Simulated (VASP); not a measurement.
Method: PBE GGA, VASP's PBE PAW potentials (set 64) (plane waves; VASP 6.6.1).

The input files of a VASP run:

INCAR:
```
SYSTEM  =  YN(110) slab
PREC  =  Normal; ENCUT  =  450; LREAL  =  F
LASPH  =  T
EDIFF  =  1E-6; NELM  =  100; NELMIN  =  4
ALGO  =  Normal; LMAXMIX  =  4
ISMEAR  =  0; SIGMA  =  0.05
GGA  =  PE
LWAVE  =  F; LCHARG  =  F; LORBIT  =  11
LVHAR  =  T
DIPOL  =  0.5 0.5 0.5
LDIPOL  =  T; IDIPOL  =  3
```

### POSCAR
```
YN(110) slab
3.4683190
  0.9999999385   0.0000000000   0.0000000000
  0.0000000000   1.4142135132   0.0000000000
  0.0000000000   0.0000000000   7.3469675816
Y N
6 6
Cartesian
  0.0000000000   0.0000000000   2.4513962586
  0.4999999693   0.7071067566   2.8910930178
  0.0000000000   0.0000000000   3.4395447289
  0.4999999693   0.7071067566   3.9074228527
  0.0000000000   0.0000000000   4.4558745638
  0.4999999693   0.7071067566   4.8955713230
  0.4999999693   0.0000000000   2.8711836709
  0.0000000000   0.7071067566   2.4773436769
  0.4999999693   0.0000000000   3.8894888732
  0.0000000000   0.7071067566   3.4574787084
  0.4999999693   0.0000000000   4.8696239046
  0.0000000000   0.7071067566   4.4757839106
```

KPOINTS:
```
kpoints
0
Gamma
  6 4 1
0 0 0
```

POTCAR, in this order: Y_sv N (PBE.64 set). Program: vasp_std. Read from the step before: WAVECAR.

What VASP printed:

OSZICAR:
```
       N       E                     dE             d eps       ncg     rms          rms(c)
DAV:   1    -0.104945322889E+03   -0.10495E+03   -0.38278E-05  1652   0.248E-02    0.152E-02
DAV:   2    -0.104945318816E+03    0.40735E-05   -0.22138E-05  1274   0.165E-02    0.555E-03
DAV:   3    -0.104945318578E+03    0.23769E-06   -0.39620E-06  1259   0.686E-03    0.204E-03
DAV:   4    -0.104945318519E+03    0.58919E-07   -0.35365E-07   923   0.269E-03
   1 F= -.10494532E+03 E0= -.10494532E+03  d E =-.805176E-22
```

**OUTCAR**
```
------------------------ aborting loop because EDIFF is reached ----------------------------------------
  FORCE on cell =-STRESS in cart. coord.  units (eV):
  Direction    XX          YY          ZZ          XY          YZ          ZX
  --------------------------------------------------------------------------------------
  Total        7.1965831    -10.1733610     -1.3511526      0.0000000      0.0000000      0.0000000
  in kB       26.5984753    -37.6006069     -4.9938422      0.0000000      0.0000000      0.0000000
  external PRESSURE =      -5.3319913 kB  Pullay stress =       0.0000000 kB
  volume of cell :      433.49
      direct lattice vectors                 reciprocal lattice vectors
     3.468318787  0.000000000  0.000000000     0.288324131  0.000000000  0.000000000
     0.000000000  4.904943598  0.000000000     0.000000000  0.203875943  0.000000000
     0.000000000  0.000000000 25.481627256     0.000000000  0.000000000  0.039243962
 POSITION                                       TOTAL-FORCE (eV/Angst)
 -----------------------------------------------------------------------------------
      0.00000      0.00000      8.50222         0.000000      0.000000      0.017560
      1.73416      2.45247     10.02723         0.000000      0.000000      0.015422
      0.00000      0.00000     11.92944         0.000000      0.000000      0.011430
      1.73416      2.45247     13.55219         0.000000      0.000000     -0.011430
      0.00000      0.00000     15.45439         0.000000      0.000000     -0.015422
      1.73416      2.45247     16.97940         0.000000      0.000000     -0.017560
      1.73416      0.00000      9.95818         0.000000      0.000000      0.029589
      0.00000      2.45247      8.59222         0.000000      0.000000      0.022732
      1.73416      0.00000     13.48999         0.000000      0.000000      0.004231
      0.00000      2.45247     11.99164         0.000000      0.000000     -0.004231
      1.73416      0.00000     16.88941         0.000000      0.000000     -0.022732
      0.00000      2.45247     15.52345         0.000000      0.000000     -0.029589
 -----------------------------------------------------------------------------------
    total drift:                                0.000000      0.000000      0.000000
  FREE ENERGIE OF THE ION-ELECTRON SYSTEM (eV)
  ---------------------------------------------------
  free  energy   TOTEN  =      -104.9453185189 eV

  energy  without entropy=     -104.9453185189  energy(sigma->0) =     -104.94531852

 total charge

# of ion       s       p       d       f       tot
--------------------------------------------------
    1        2.209   6.377   1.141   0.082   9.809
    2        2.203   6.549   1.149   0.106  10.007
    3        2.194   6.506   1.072   0.092   9.864
    4        2.194   6.506   1.072   0.092   9.864
    5        2.203   6.549   1.149   0.106  10.007
    6        2.209   6.377   1.141   0.082   9.809
    7        1.254   2.407   0.000   0.000   3.661
    8        1.264   2.352   0.000   0.000   3.616
    9        1.252   2.391   0.000   0.000   3.643
   10        1.252   2.391   0.000   0.000   3.643
   11        1.264   2.352   0.000   0.000   3.616
   12        1.254   2.407   0.000   0.000   3.661
--------------------------------------------------
tot         20.753  53.163   6.726   0.558  81.201
```
(Selected blocks of OUTCAR.)

At this cut-off the stress carries a Pulay error, which pulls relaxed volumes low.

The cell is a thin slab with vacuum, built from YN (rock salt): (110) face.
